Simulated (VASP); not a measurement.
OSZICAR of a VASP run on a graphene sheet on a four-layer hcp Co slab (4 Co and 2 C atoms in the cell):

OSZICAR:
```
...
       N       E                     dE             d eps       ncg     rms          rms(c)
DAV:   1    -0.451659089642E+02    0.85290E-02   -0.73862E+00  1856   0.151E+01    0.959E-01
DAV:   2    -0.452585571451E+02   -0.92648E-01   -0.72193E-01  2772   0.128E+01    0.352E+00
DAV:   3    -0.452030771043E+02    0.55480E-01   -0.12641E+00  2741   0.153E+01    0.198E+00
DAV:   4    -0.451832764996E+02    0.19801E-01   -0.17058E-01  3137   0.571E+00    0.975E-01
DAV:   5    -0.451798218167E+02    0.34547E-02   -0.25772E-02  2776   0.287E+00    0.366E-01
DAV:   6    -0.451805254780E+02   -0.70366E-03   -0.10658E-02  2711   0.179E+00    0.521E-01
DAV:   7    -0.451791357615E+02    0.13897E-02   -0.11787E-02  2366   0.208E+00    0.245E-01
DAV:   8    -0.451788265319E+02    0.30923E-03   -0.13853E-03  2751   0.626E-01    0.100E-01
DAV:   9    -0.451788264367E+02    0.95211E-07   -0.32673E-04  2791   0.264E-01    0.479E-02
DAV:  10    -0.451789122053E+02   -0.85769E-04   -0.58486E-05  1790   0.127E-01    0.207E-02
DAV:  11    -0.451790691610E+02   -0.15696E-03   -0.23009E-05  1214   0.662E-02    0.233E-02
DAV:  12    -0.451792645639E+02   -0.19540E-03   -0.20889E-05  1282   0.476E-02    0.205E-02
DAV:  13    -0.451794728307E+02   -0.20827E-03   -0.18483E-05  1192   0.510E-02    0.106E-02
DAV:  14    -0.451798257881E+02   -0.35296E-03   -0.30241E-05  1373   0.344E-02    0.131E-02
DAV:  15    -0.451800967621E+02   -0.27097E-03   -0.18252E-05  1310   0.194E-02    0.985E-03
DAV:  16    -0.451802735259E+02   -0.17676E-03   -0.22069E-05  1240   0.423E-02    0.585E-03
DAV:  17    -0.451803096685E+02   -0.36143E-04   -0.51938E-06  1176   0.190E-02    0.323E-03
DAV:  18    -0.451803185532E+02   -0.88847E-05   -0.16719E-06  1091   0.660E-03
  20 F= -.46771559E+02 E0= -.46771434E+02  d E =-.234305E-02  mag=     6.6839
       N       E                     dE             d eps       ncg     rms          rms(c)
DAV:   1    -0.451784790918E+02    0.18306E-02   -0.42478E-01  1856   0.361E+00    0.228E-01
DAV:   2    -0.451838335647E+02   -0.53545E-02   -0.42698E-02  2842   0.312E+00    0.845E-01
DAV:   3    -0.451805149290E+02    0.33186E-02   -0.75832E-02  2754   0.391E+00    0.461E-01
DAV:   4    -0.451792631953E+02    0.12517E-02   -0.92977E-03  3143   0.135E+00    0.110E-01
DAV:   5    -0.451792969260E+02   -0.33731E-04   -0.93389E-04  2735   0.521E-01    0.125E-01
DAV:   6    -0.451792350505E+02    0.61876E-04   -0.60322E-04  2428   0.439E-01    0.113E-01
DAV:   7    -0.451791675527E+02    0.67498E-04   -0.48455E-04  2159   0.422E-01    0.473E-02
DAV:   8    -0.451791501126E+02    0.17440E-04   -0.32801E-05  1152   0.103E-01    0.156E-02
DAV:   9    -0.451791488368E+02    0.12758E-05   -0.10568E-05  1066   0.398E-02
  21 F= -.46771486E+02 E0= -.46771344E+02  d E =-.226971E-02  mag=     6.6831
       N       E                     dE             d eps       ncg     rms          rms(c)
DAV:   1    -0.451797006766E+02   -0.55056E-03   -0.39833E-01  1856   0.352E+00    0.237E-01
DAV:   2    -0.451849610152E+02   -0.52603E-02   -0.31721E-02  2742   0.286E+00    0.989E-01
DAV:   3    -0.451815880045E+02    0.33730E-02   -0.54101E-02  2493   0.355E+00    0.431E-01
DAV:   4    -0.451825086461E+02   -0.92064E-03   -0.34667E-02  2711   0.276E+00    0.581E-01
DAV:   5    -0.451805239431E+02    0.19847E-02   -0.10502E-02  2839   0.163E+00    0.827E-02
DAV:   6    -0.451805911770E+02   -0.67234E-04   -0.83504E-04  2791   0.505E-01    0.123E-01
DAV:   7    -0.451805456437E+02    0.45533E-04   -0.42080E-04  2461   0.381E-01    0.398E-02
DAV:   8    -0.451805479022E+02   -0.22585E-05   -0.45354E-05  1643   0.101E-01
  22 F= -.46772277E+02 E0= -.46772126E+02  d E =-.791280E-03  mag=     6.6828
       N       E                     dE             d eps       ncg     rms          rms(c)
DAV:   1    -0.451770126204E+02    0.35330E-02   -0.30490E+00  1856   0.974E+00    0.665E-01
DAV:   2    -0.452204644534E+02   -0.43452E-01   -0.26802E-01  2702   0.818E+00    0.293E+00
DAV:   3    -0.451911680809E+02    0.29296E-01   -0.44996E-01  2480   0.980E+00    0.119E+00
DAV:   4    -0.451984280017E+02   -0.72599E-02   -0.26883E-01  2743   0.748E+00    0.162E+00
DAV:   5    -0.451827674747E+02    0.15661E-01   -0.77117E-02  2794   0.429E+00    0.245E-01
DAV:   6    -0.451830933012E+02   -0.32583E-03   -0.68140E-03  2833   0.143E+00    0.334E-01
DAV:   7    -0.451824438066E+02    0.64949E-03   -0.26618E-03  2489   0.982E-01    0.843E-02
DAV:   8    -0.451823655639E+02    0.78243E-04   -0.39417E-04  2561   0.252E-01    0.534E-02
DAV:   9    -0.451823373238E+02    0.28240E-04   -0.70057E-05  1998   0.139E-01    0.370E-02
DAV:  10    -0.451823291415E+02    0.81823E-05   -0.41093E-05  1168   0.890E-02
  23 F= -.46772393E+02 E0= -.46772209E+02  d E =-.906427E-03  mag=     6.6816
       N       E                     dE             d eps       ncg     rms          rms(c)
DAV:   1    -0.451826139630E+02   -0.27664E-03   -0.35110E-01  1856   0.328E+00    0.218E-01
DAV:   2    -0.451860622333E+02   -0.34483E-02   -0.19976E-02  2607   0.228E+00    0.803E-01
DAV:   3    -0.451842518902E+02    0.18103E-02   -0.35885E-02  2505   0.294E+00    0.415E-01
DAV:   4    -0.451852468552E+02   -0.99496E-03   -0.33511E-02  2615   0.269E+00    0.537E-01
DAV:   5    -0.451833113812E+02    0.19355E-02   -0.10582E-02  2826   0.161E+00    0.984E-02
DAV:   6    -0.451833246435E+02   -0.13262E-04   -0.65695E-04  2725   0.454E-01    0.986E-02
DAV:   7    -0.451832905190E+02    0.34125E-04   -0.23554E-04  2207   0.280E-01    0.410E-02
DAV:   8    -0.451833063167E+02   -0.15798E-04   -0.32810E-05  1436   0.871E-02    0.184E-02
DAV:   9    -0.451833361601E+02   -0.29843E-04   -0.78666E-06  1058   0.304E-02    0.148E-02
DAV:  10    -0.451833786835E+02   -0.42523E-04   -0.62791E-06  1106   0.390E-02    0.104E-02
DAV:  11    -0.451834266177E+02   -0.47934E-04   -0.26032E-06  1081   0.173E-02    0.863E-03
DAV:  12    -0.451835147960E+02   -0.88178E-04   -0.37189E-06  1142   0.171E-02    0.519E-03
DAV:  13    -0.451835901638E+02   -0.75368E-04   -0.31735E-06  1139   0.932E-03    0.340E-03
DAV:  14    -0.451836594951E+02   -0.69331E-04   -0.38746E-06  1158   0.116E-02    0.245E-03
DAV:  15    -0.451836912867E+02   -0.31792E-04   -0.18478E-06  1139   0.552E-03    0.228E-03
DAV:  16    -0.451837076338E+02   -0.16347E-04   -0.13975E-06  1096   0.118E-02    0.160E-03
DAV:  17    -0.451837143376E+02   -0.67039E-05   -0.65223E-07  1094   0.593E-03
  24 F= -.46773247E+02 E0= -.46773048E+02  d E =-.854880E-03  mag=     6.6784
       N       E                     dE             d eps       ncg     rms          rms(c)
DAV:   1    -0.451834449711E+02    0.26266E-03   -0.71950E-01  1856   0.470E+00    0.315E-01
DAV:   2    -0.451917856472E+02   -0.83407E-02   -0.50419E-02  2609   0.358E+00    0.125E+00
DAV:   3    -0.451868433332E+02    0.49423E-02   -0.90274E-02  2454   0.452E+00    0.587E-01
DAV:   4    -0.451883346767E+02   -0.14913E-02   -0.64146E-02  2639   0.373E+00    0.747E-01
DAV:   5    -0.451848426824E+02    0.34920E-02   -0.18617E-02  2794   0.218E+00    0.141E-01
DAV:   6    -0.451848566598E+02   -0.13977E-04   -0.14001E-03  2786   0.660E-01    0.139E-01
DAV:   7    -0.451847472395E+02    0.10942E-03   -0.48153E-04  2393   0.403E-01    0.505E-02
DAV:   8    -0.451847197130E+02    0.27526E-04   -0.65590E-05  1869   0.118E-01    0.211E-02
DAV:   9    -0.451847095935E+02    0.10120E-04   -0.11208E-05  1081   0.454E-02    0.158E-02
DAV:  10    -0.451847061552E+02    0.34383E-05   -0.10335E-05  1023   0.473E-02
  25 F= -.46773485E+02 E0= -.46773258E+02  d E =-.109249E-02  mag=     6.6763
       N       E                     dE             d eps       ncg     rms          rms(c)
DAV:   1    -0.451847955779E+02   -0.85984E-04   -0.16118E-01  1856   0.222E+00    0.148E-01
DAV:   2    -0.451863741477E+02   -0.15786E-02   -0.91878E-03  2644   0.155E+00    0.541E-01
DAV:   3    -0.451855477917E+02    0.82636E-03   -0.16586E-02  2468   0.201E+00    0.282E-01
DAV:   4    -0.451859793559E+02   -0.43156E-03   -0.15220E-02  2578   0.182E+00    0.364E-01
DAV:   5    -0.451851062243E+02    0.87313E-03   -0.48247E-03  2797   0.110E+00    0.647E-02
DAV:   6    -0.451851100270E+02   -0.38027E-05   -0.29885E-04  2537   0.307E-01    0.676E-02
DAV:   7    -0.451850809534E+02    0.29074E-04   -0.11570E-04  1845   0.199E-01    0.286E-02
DAV:   8    -0.451850780637E+02    0.28898E-05   -0.16871E-05   998   0.641E-02
  26 F= -.46773502E+02 E0= -.46773262E+02  d E =-.110944E-02  mag=     6.6747
       N       E                     dE             d eps       ncg     rms          rms(c)
DAV:   1    -0.451852475686E+02   -0.16662E-03   -0.27075E-02  1856   0.870E-01    0.827E-02
DAV:   2    -0.451857478514E+02   -0.50028E-03   -0.20478E-03  2639   0.825E-01    0.304E-01
DAV:   3    -0.451854024954E+02    0.34536E-03   -0.24100E-03  2325   0.948E-01    0.116E-01
DAV:   4    -0.451853871397E+02    0.15356E-04   -0.36276E-04  2444   0.313E-01    0.515E-02
DAV:   5    -0.451853745376E+02    0.12602E-04   -0.19778E-04  1239   0.213E-01    0.214E-02
DAV:   6    -0.451853846439E+02   -0.10106E-04   -0.16876E-05  1038   0.682E-02    0.223E-02
DAV:   7    -0.451853896220E+02   -0.49782E-05   -0.24225E-05   973   0.967E-02
  27 F= -.46773701E+02 E0= -.46773459E+02  d E =-.199157E-03  mag=     6.6733
       N       E                     dE             d eps       ncg     rms          rms(c)
DAV:   1    -0.451854414769E+02   -0.56833E-04   -0.11967E-03  1856   0.190E-01    0.196E-02
DAV:   2    -0.451855161137E+02   -0.74637E-04   -0.43534E-04  1873   0.337E-01    0.103E-01
DAV:   3    -0.451854569534E+02    0.59160E-04   -0.60117E-04  1488   0.376E-01    0.344E-02
DAV:   4    -0.451854628025E+02   -0.58491E-05   -0.15538E-04  1250   0.191E-01    0.435E-02
DAV:   5    -0.451854578847E+02    0.49178E-05   -0.46940E-05  1123   0.115E-01
  28 F= -.46773746E+02 E0= -.46773502E+02  d E =-.243789E-03  mag=     6.6729
```

### Question
Which electronic solver shows in the log?

### Answer
It is blocked Davidson (ALGO = Normal, or the opening steps of other solvers). The INCAR had ALGO = Normal.

### Question
How was spin treated?

### Answer
Collinear spin (ISPIN = 2): the summary line carries one mag value, 6.67 μB in the cell.

### Question
Can the final energy be trusted as converged?

### Answer
Self-consistency was reached. It stopped with EDIFF = 1E-5, NELM = 100, NSW = 70 and EDIFFG = -0.03 after 28 ionic steps (PBE GGA with D3 dispersion (Becke-Johnson damping), plane waves, VASP's PBE PAW potentials (set 64)).

The cell is a stack of two materials on one in-plane lattice, held fixed at 2.46 Å.
